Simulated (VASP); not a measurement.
# LuSe (I4/mmm) in VASP: notebook

The runs below take LuSe through single point, with PBEsol.

Everything below comes from runs of VASP 6.6.1. Logs are shortened: lines on timing, memory, paths and dates and some standing lists are left out, and cuts for length are marked.

### Step 1. The cell of the first run

Symmetry: I4/mmm, No. 139, tetragonal system. Conventional cell: a = 3.899 Å, b = 3.899 Å, c = 5.626 Å, α = 90.00°, β = 90.00°, γ = 90.00°. Lu (site symmetry 4/mmm) has 6 Se at 2.76 to 2.81 Å within 3.6 Å. Within 3.6 Å of Se (site symmetry 4/mmm) lie 6 Lu at 2.76 to 2.81 Å.

### Step 2. Single point, PBEsol (21.39 Å³/atom)

Input file INCAR:

```
SYSTEM = LuSe
ALGO = Normal
EDIFF = 1E-7
ENCUT = 520
GGA = PS
ISIF = 2
ISMEAR = 0
LASPH = .True.
LCHARG = .False.
LREAL = .False.
LWAVE = .False.
NBANDS = 22
NELM = 100
PREC = Accurate
SIGMA = 0.15
```

Input file KPOINTS:

```
k-points
0
Gamma
  16 16 16
  0 0 0
```

Input file POSCAR:

```
LuSe
1.0
    0.0000000000      2.7573341175      2.8130322667
    2.7573341175      0.0000000000      2.8130322667
    2.7573341175      2.7573341175      0.0000000000
Lu Se
1 1
Direct
    0.5000000000      0.5000000000      0.5000000000
    0.0000000000      0.0000000000      0.0000000000
```

Potentials or basis: VASP PAW PBE potentials, release 64 (Lu, Se).

Command:

```bash
$ cat potpaw_PBE.64/Lu/POTCAR potpaw_PBE.64/Se/POTCAR > POTCAR
$ mpirun -np 1 vasp_std > vasp.out
```

OUTCAR:

```text
SYSTEM = LuSe
   EDIFF = 1E-7
   ENCUT = 520
   GGA = PS
   ISIF = 2
   ISMEAR = 0
   LASPH = .True.
   LREAL = .False.
   NELM = 100
   PREC = Accurate

 ion  position               nearest neighbor table
   1  0.500  0.500  0.500-   2 2.76   2 2.76   2 2.76   2 2.76   2 2.81   2 2.81
   2  0.000  0.000  0.000-   1 2.76   1 2.76   1 2.76   1 2.76   1 2.81   1 2.81

  LATTYP: Found a body centered tetragonal cell.
 ALAT       =     3.8994593050
 C/A-ratio  =     1.4427806763

  Lattice vectors:

 A1 = (  -2.7573341175,   0.0000000000,   2.8130322667)
 A2 = (   2.7573341175,   0.0000000000,   2.8130322667)
 A3 = (   0.0000000000,   2.7573341175,  -2.8130322667)

Analysis of symmetry for initial positions (statically):
=====================================================================
 Subroutine PRICEL returns:
 Original cell was already a primitive cell.

 Routine SETGRP: Setting up the symmetry group for a
 body centered tetragonal supercell.

 Subroutine GETGRP returns: Found 16 space group operations
 (whereof 16 operations were pure point group operations)
 out of a pool of 16 trial point group operations.

The static configuration has the point symmetry D_4h.

Analysis of symmetry for dynamics (positions and initial velocities):
=====================================================================
 Subroutine PRICEL returns:
 Original cell was already a primitive cell.

 Routine SETGRP: Setting up the symmetry group for a
 body centered tetragonal supercell.

 Subroutine GETGRP returns: Found 16 space group operations
 (whereof 16 operations were pure point group operations)
 out of a pool of 16 trial point group operations.

The dynamic configuration has the point symmetry D_4h.

 Subroutine INISYM returns: Found 16 space group operations
 (whereof 16 operations are pure point group operations),
 and found     1 'primitive' translations

----------------------------------------------------------------------------------------

                                     Primitive cell

  volume of cell :      42.7744

  direct lattice vectors                    reciprocal lattice vectors
     0.000000000  2.757334118  2.813032267    -0.181334571  0.181334571  0.177744140
     2.757334118  0.000000000  2.813032267     0.181334571 -0.181334571  0.177744140
     2.757334118  2.757334118  0.000000000     0.181334571  0.181334571 -0.177744140

  length of vectors
[... 80 lines left out ...]
   ENCUT  =  520.0 eV  38.22 Ry    6.18 a.u.   7.32  7.32  7.25*2*pi/ulx,y,z
   NELM   =    100;   NELMIN=  2; NELMDL= -5     # of ELM steps
   EDIFF  = 0.1E-06   stopping-criterion for ELM
   LREAL  =      F    real-space projection
   EDIFFG = 0.1E-05   stopping-criterion for IOM
   NSW    =      0    number of steps for IOM
   IBRION =     -1    ionic relax: 0-MD 1-quasi-New 2-CG
   NFREE  =      0    steps in history (QN), initial steepest desc. (CG)
   ISIF   =      2    stress and relaxation
   ISYM   =      2    0-nonsym 1-usesym 2-fastsym
   POTIM  = 0.5000    time-step for ionic-motion
   TEBEG  =    0.0;   TEEND  =   0.0 temperature during run
   PSTRESS=    0.0 pullay stress
   NELECT =      31.0000    total number of electrons
   NUPDOWN=      -1.0000    fix difference up-down
   EMIN   =  10.00;   EMAX   =-10.00  energy-range for DOS
   EFERMI =   0.00;   METHOD = LEGACY
   ISMEAR =     0;   SIGMA  =   0.15  broadening in eV -4-tet -1-fermi 0-gaus
   EFERMI_NEDOS =   21; number of points for ismear=-14 and -15
   IALGO  =     38    algorithm
   IMIX   =      4    mixing-type and parameters
     AMIX     =   0.40;   BMIX     =  1.00
     AMIX_MAG =   1.60;   BMIX_MAG =  1.00
  volume/ion in A,a.u.               =      21.39       144.33
  Fermi-wavevector in a.u.,A,eV,Ry     =   1.470509  2.778858 29.421177  2.162395
  Thomas-Fermi vector in A             =   2.585757
   LORBIT       =      0    0 simple, 1 ext, 2 COOP (PROOUT), +10 PAW based schemes
   GGA     = PS    functional components
   LHFCALC =     F    Hartree Fock is set to
   AEXX    =    0.0000 exact exchange contribution
   IVDW    =     0    specifies the selected vdW correction
   LEPSILON=     F    determine dielectric tensor
   LRPA    =     F    only Hartree local field effects (RPA)
 non-spin polarized calculation
 Gauss-broadening in eV      SIGMA  =   0.15
  energy-cutoff  :      520.00
  volume of cell :       42.77
 maximum number of plane-waves:      1179
 NGX is ok and might be reduce to    30
   NGX = 15   NGY = 15   NGZ = 15

 number of electron      30.9999990 magnetization

 Free energy of the ion-electron system (eV)
  ---------------------------------------------------
  ext. energy  EPLUGINS =         0.00000000
  ---------------------------------------------------
  free energy    TOTEN  =       -12.02849186 eV

  energy without entropy =      -12.01764617  energy(sigma->0) =      -12.02306902

 E-fermi :   5.8321     XC(G=0): -11.3142

 val. band max:        5.8076267888   @ k =  -0.2500   0.1875   0.1250
 cond. band min:       5.8337188426   @ k =  -0.3750   0.0000   0.3125
 fundamental gap:      0.0260920538
 Fermi energy:         5.8321263557

 k-point     1 :       0.0000    0.0000    0.0000
  band No.  band energies     occupation
      1     -51.4608      2.00000
      2     -22.1330      2.00000
      3     -22.1307      2.00000
      4     -22.1307      2.00000
      5     -10.0881      2.00000
      6      -0.3659      2.00000
[... 589 lines left out ...]
     21       7.4754      0.00000
     22      12.8547      0.00000

 [... further k-points ...]

------------------------ aborting loop because EDIFF is reached ----------------------------------------

  FORCE on cell =-STRESS in cart. coord.  units (eV):
  Direction    XX          YY          ZZ          XY          YZ          ZX
  --------------------------------------------------------------------------------------
  -------------------------------------------------------------------------------------
  Total        0.5286707      0.5286707     -0.6080427      0.0000000     -0.0000000      0.0000000
  in kB       19.8021481     19.8021481    -22.7751458      0.0000000     -0.0000000      0.0000000
  external PRESSURE =       5.6097168 kB  Pullay stress =       0.0000000 kB

 VOLUME and BASIS-vectors are now :
 -----------------------------------------------------------------------------
  energy-cutoff  :      520.00
  volume of cell :       42.77
      direct lattice vectors                 reciprocal lattice vectors
     0.000000000  2.757334118  2.813032267    -0.181334571  0.181334571  0.177744140
     2.757334118  0.000000000  2.813032267     0.181334571 -0.181334571  0.177744140
     2.757334118  2.757334118  0.000000000     0.181334571  0.181334571 -0.177744140

 POSITION                                       TOTAL-FORCE (eV/Angst)
 -----------------------------------------------------------------------------------
      2.75733      2.75733      2.81303         0.000000     -0.000000      0.000000
      0.00000      0.00000      0.00000        -0.000000      0.000000     -0.000000
 -----------------------------------------------------------------------------------
    total drift:                                0.000000     -0.000000      0.000000

  FREE ENERGIE OF THE ION-ELECTRON SYSTEM (eV)
  ---------------------------------------------------
  free  energy   TOTEN  =       -12.0284918585 eV

  energy  without entropy=      -12.0176461733  energy(sigma->0) =      -12.02306902
```

OSZICAR:

```text
N       E                     dE             d eps       ncg     rms          rms(c)
DAV:   1     0.142099972220E+03    0.14210E+03   -0.12432E+04 20620   0.432E+03
DAV:   2     0.179806240471E+01   -0.14030E+03   -0.13305E+03 17552   0.497E+02
DAV:   3    -0.116441070648E+02   -0.13442E+02   -0.13226E+02 21560   0.888E+01
DAV:   4    -0.122079615187E+02   -0.56385E+00   -0.55814E+00 21880   0.152E+01
DAV:   5    -0.122242332508E+02   -0.16272E-01   -0.16265E-01 20280   0.239E+00    0.639E+00
DAV:   6    -0.120590488544E+02    0.16518E+00   -0.35254E-01 25246   0.275E+01    0.355E+00
DAV:   7    -0.120315144555E+02    0.27534E-01   -0.16665E-01 24074   0.431E+00    0.904E-01
DAV:   8    -0.120284748001E+02    0.30397E-02   -0.16396E-02 24914   0.272E+00    0.128E-01
DAV:   9    -0.120284444626E+02    0.30338E-04   -0.15330E-03 24804   0.701E-01    0.747E-02
DAV:  10    -0.120284929253E+02   -0.48463E-04   -0.19393E-04 24108   0.206E-01    0.196E-02
DAV:  11    -0.120284918042E+02    0.11211E-05   -0.20354E-05 25836   0.873E-02    0.516E-03
DAV:  12    -0.120284919270E+02   -0.12278E-06   -0.27075E-06 19420   0.123E-02    0.129E-03
DAV:  13    -0.120284918585E+02    0.68430E-07   -0.13148E-07 17016   0.503E-03
   1 F= -.12028492E+02 E0= -.12023069E+02  d E =-.108457E-01
```

stdout:

```text
POSCAR found type information on POSCAR LuSe
 POSCAR found :  2 types and       2 ions
 scaLAPACK will be used
 -----------------------------------------------------------------------------
|                                                                             |
|                                                                             |
|     You enforced a specific xc type in the INCAR file but a different       |
|     I HOPE YOU KNOW WHAT YOU ARE DOING!                                     |
|                                                                             |
 -----------------------------------------------------------------------------

 LDA part: xc-table for (Slater+PW92), standard interpolation
 POSCAR, INCAR and KPOINTS ok, starting setup
 FFT: planning ... GRIDC
 FFT: planning ... GRID_SOFT
 FFT: planning ... GRID
 WAVECAR not read
 entering main loop
```

Run time: 2.9 min. Hardware: 1 thread of Intel Xeon 6975P-C (Granite Rapids), shared host; peak memory 0.46 GiB.

What came out:

| Item | Value |
| --- | --- |
| Free energy | -12.0285 eV |
| Pressure | 0.6 GPa |
| Band gap on the k mesh | zero (an odd number of electrons rules out a gap without spin polarisation) |

Stress tensor (GPa, compression positive):
```
 1.98  0.00  0.00
 0.00  1.98  0.00
 0.00  0.00 -2.28
```

Caveat: the PAW data sets were made with another functional, which shifts forces and pressure a little; spin-orbit coupling is left out, which moves the levels of the heavy elements.

### Step 3. Single point, PBEsol (21.39 Å³/atom)

Input file INCAR:

```
SYSTEM = LuSe
PREC = Accurate
ENCUT = 520
EDIFF = 1E-7
ISMEAR = 0
SIGMA = 0.15
LREAL = .FALSE.
LASPH = .TRUE.
NELM = 80
ALGO = Normal
ISIF = 2
LWAVE = .FALSE.
LCHARG = .TRUE.
GGA = PS
LELF = .TRUE.
LVHAR = .TRUE.
NBANDS = 22
```

Input file KPOINTS:

```
regular mesh
0
G
  16 16 16
  0 0 0
```

Input file POSCAR:

```
LuSe
1.0
    0.0000000000      2.7206728872      2.8893546062
    2.7206728872      0.0000000000      2.8893546062
    2.7206728872      2.7206728872      0.0000000000
Lu Se
1 1
Direct
    0.5000000000      0.5000000000      0.5000000000
    0.0000000000      0.0000000000      0.0000000000
```

Potentials or basis: VASP PAW PBE potentials, release 64 (Lu, Se).

Command:

```bash
$ cat potpaw_PBE.64/Lu/POTCAR potpaw_PBE.64/Se/POTCAR > POTCAR
$ mpirun -np 1 vasp_std > vasp.out
```

It took 2.9 min on 1 thread of Intel Xeon 6975P-C (Granite Rapids), shared host; peak memory 0.46 GiB.

It converged, with:

```yaml
Free_energy: -11.9702 eV
Pressure: 1.4 GPa
Band_gap_on_the_k_mesh: zero (an odd number of electrons rules out a gap without spin polarisation)
```

Stress tensor (GPa, compression positive):
```
 5.36  0.00  0.00
 0.00  5.36  0.00
 0.00  0.00 -6.39
```

Levels at points of the mesh, in eV from the Fermi level:
```csv
k point,band 12,band 13,band 14,band 15,band 16,band 17,band 18,band 19,band 20,band 21
"(0.00, 0.00, 0.00)",-6.01,-3.00,-2.85,-2.85,-0.63,-0.18,-0.06,-0.06,0.84,1.08
"(0.50, 0.00, 0.00)",-6.00,-6.00,-5.24,-5.22,1.58,2.65,2.65,2.89,5.28,5.99
"(0.50, 0.50, 0.00)",-6.04,-6.01,-3.82,-3.82,-2.46,1.33,1.85,3.83,3.83,4.15
"(0.50, 0.00, 0.50)",-6.01,-5.95,-4.15,-4.09,-2.46,1.05,2.12,3.50,4.04,4.41
```

Caveat: the stress differs along the axes, from -6 to 5 GPa; the PAW data sets were made with another functional, which shifts forces and pressure a little; spin-orbit coupling is left out, which moves the levels of the heavy elements.

The gap in the log of VASP goes by the Fermi energy; the results here count the filled bands.